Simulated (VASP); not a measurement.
A cell of LiH (rock salt) near equilibrium:

```yaml
crystal:
  lattice:
    - [0.00000, 1.99919, 1.99919]
    - [1.99919, 0.00000, 1.99919]
    - [1.99919, 1.99919, 0.00000]
  atoms:
    - { symbol: Li, position: [0.00000, 0.00000, 0.00000] }
    - { symbol: H, position: [0.50000, 0.50000, 0.50000] }
```

These are PBE GGA, VASP's PBE PAW potentials (set 64) (plane waves; VASP) values and carry that method's errors.

```
run               ΔE (meV/atom)    σxx   σyy   σzz  largest shear component, with its sign (GPa)  gap (eV)
----------------  -------------  -----  ----  ----  --------------------------------------------  --------
as it is                    0.0   0.01  0.01  0.01                                          0.00      2.97
after one change            0.5  -0.01  0.02  0.02                                          0.98      2.97
```
Stress is in GPa, positive when the cell is compressed; gaps are those on the k-mesh, and 0.00 means metallic.

Which change was made?
(A) shear strain γ_yz = -2.0 %
(B) shear strain γ_yz = -0.5 %
(C) uniaxial strain of -1.0 % along x
(D) uniaxial strain of -3.0 % along z

A, shear strain γ_yz = -2.0 %

The compound is LiH in the rock salt structure.
